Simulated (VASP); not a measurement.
## CaSi2O5 (a cell with a defect): single point with PBE

The system is CaSi2O5 (a cell with a defect).

```
CELL_PARAMETERS angstrom
-6.59313 0.01013 -0.03872
-1.23366 -4.21681 2.86532
-1.24665 4.24680 2.90293
ATOMIC_POSITIONS crystal
Ca 0.74245 0.82888 0.66145
Ca 0.23000 0.13698 0.35650
Si 0.55746 0.52948 0.99938
Si 0.96568 0.53157 0.98913
Si 0.74567 0.19798 0.31409
Si 0.25514 0.43167 0.05759
O 0.19169 0.86912 0.74357
O 0.77711 0.56110 0.89116
O 0.08100 0.12809 0.75214
O 0.43897 0.73426 0.28576
O 0.91785 0.87299 0.22804
O 0.58795 0.25134 0.61776
O 0.62546 0.18175 0.09342
O 0.88116 0.40657 0.29827
O 0.43678 0.80581 0.92586
O 0.07476 0.57222 0.68388
```

The cell was built by a generator and needn't be a form met in nature.

```
Program                : VASP 6.6.1
Task                   : single point
Functional             : PBE
Potentials or basis    : VASP PAW PBE potentials, release 64 (Ca_sv, Si, O)
Cutoff                 : 520 eV
k mesh                 : 3 × 3 × 3
Occupations            : gaussian, width 0.1 eV
Spin                   : no spin polarisation
Dipole correction      : no
Further INCAR settings : LREAL = Auto; ALGO = Fast; EDIFF = 1e-07; NBANDS = 62
```

| Quantity | Value |
| --- | --- |
| Pressure | 47.0 GPa |
| Largest force | 9.543 eV/Å |
| Band gap on the k mesh | 0.29 eV, indirect (least direct gap 0.54 eV) |

Forces on the atoms (eV/Å):
```
Ca   0.133 -1.792  0.211
Ca  -0.422  0.376 -0.884
Si   4.959  0.520 -5.958
Si  -5.374  1.409  1.931
Si   0.027  2.255 -0.957
Si  -2.914 -0.889 -0.368
O   -0.515  1.200  0.736
O    4.287 -1.128 -2.088
O    0.899  0.038  0.331
O   -0.855  5.629  7.659
O   -0.158  0.392  0.533
O    0.157  0.788  1.388
O    0.996 -2.474 -0.776
O   -1.285 -1.382  0.534
O    2.597 -3.147 -1.063
O   -2.531 -1.797 -1.230
```

Stress tensor (GPa, compression positive):
```
68.37 -3.73  4.42
-3.73 40.92  9.29
 4.42  9.29 31.69
```

Levels at points of the mesh, in eV from the valence-band top:
```csv
k point,band 45,band 46,band 47,band 48,band 49,band 50,band 51,band 52
"(0.00, 0.00, 0.00)",-2.04,-0.85,-0.42,-0.04,0.50,0.94,2.06,4.15
```

Run time: 4.6 min on 1 thread of Intel(R) Xeon(R) 6975P-C (Granite Rapids), with other jobs on the host, peak memory 0.32 GiB.

Caveat: the k mesh is coarse (spacing up to 0.44 Å⁻¹), so the values aren't converged; the pressure on the cell as given is tens of GPa. PBE gaps usually lie below the measured ones, often by a third to a half.
